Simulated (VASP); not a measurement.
# VASP inputs for NaLaS₂ (strained I-III-VI2 or I-V-VI2 ordering on rocksalt lattice)

INCAR

```
ISMEAR = -1
LWAVE = .FALSE.
NSW = 0
EDIFF = 1E-7
IBRION = -1
SIGMA = 0.02
NBANDS = 23
ISIF = 2
PREC = Accurate
ENCUT = 520
LASPH = .TRUE.
LREAL = .FALSE.
LCHARG = .FALSE.
GGA = PE
NELM = 120
```

KPOINTS

```
KPOINTS created by Atomic Simulation Environment
0
Gamma
8 8 8
0 0 0
```

KPOINTS_OPT

```
special points
9
Reciprocal
0.0000000000 0.0000000000 0.0000000000 1
0.5000000000 0.5000000000 0.5000000000 1
0.8106765350 0.1893234650 0.5000000000 1
0.5000000000 -0.1893234650 0.1893234650 1
0.5000000000 0.0000000000 0.0000000000 1
0.3446617325 -0.3446617325 0.0000000000 1
0.6553382675 0.0000000000 0.3446617325 1
0.5000000000 0.0000000000 0.5000000000 1
0.0000000000 0.5000000000 0.5000000000 1
```

POSCAR

```
Na La S
 1.0000000000000000
     2.1123632125030563    1.2195734693815692    6.2847307273967665
    -2.1123632125030563    1.2195734693815692    6.2847307273967665
     0.0000000000000000   -2.4391469387131375    6.2847307274064690
 Na  La  S
   1   1   2
Cartesian
  2.1123632125030563  1.2195734693815694  6.2847307273967665
  0.0000000000000000  0.0000000000250007  9.4270960911000010
  0.0000000000000000  0.0000000000123912  4.6724436341639350
  0.0000000000000001  0.0000000000376100 14.1817485480360670
```

VASP ran with the recommended PBE PAW datasets (30 valence electrons in the cell).

Problem. Predict the results.

Solution. gap between bands v and c 2.42 eV; least direct gap 2.84 eV; pressure 2.0 GPa; largest force 0.08 eV/Å.

Band v is the last that the valence electrons fill when counted band by band, and c is the next. Levels in eV from the top of v:

```json
{"point": "Γ", "v−1": "-0.22", "v": "0.00", "c": "3.60", "c+1": "3.60"}
{"point": "T", "v−1": "-0.39", "v": "-0.39", "c": "3.57", "c+1": "3.69"}
{"point": "H_2", "v−1": "-0.71", "v": "-0.31", "c": "3.24", "c+1": "3.43"}
{"point": "H_0", "v−1": "-0.71", "v": "-0.31", "c": "3.24", "c+1": "3.43"}
{"point": "L", "v−1": "-0.46", "v": "-0.38", "c": "3.19", "c+1": "3.70"}
{"point": "S_0", "v−1": "-0.82", "v": "-0.33", "c": "3.26", "c+1": "3.52"}
{"point": "S_2", "v−1": "-0.82", "v": "-0.33", "c": "3.26", "c+1": "3.52"}
{"point": "F", "v−1": "-0.65", "v": "-0.42", "c": "2.42", "c+1": "3.61"}
```

The PBE single point behind this (4 atoms in its input) took 6.6 min (wall time) on one MPI rank of Intel Xeon Platinum 8488C. Launch command: `mpirun -np 1 vasp_std`. The host was shared with other jobs, which can slow a run.
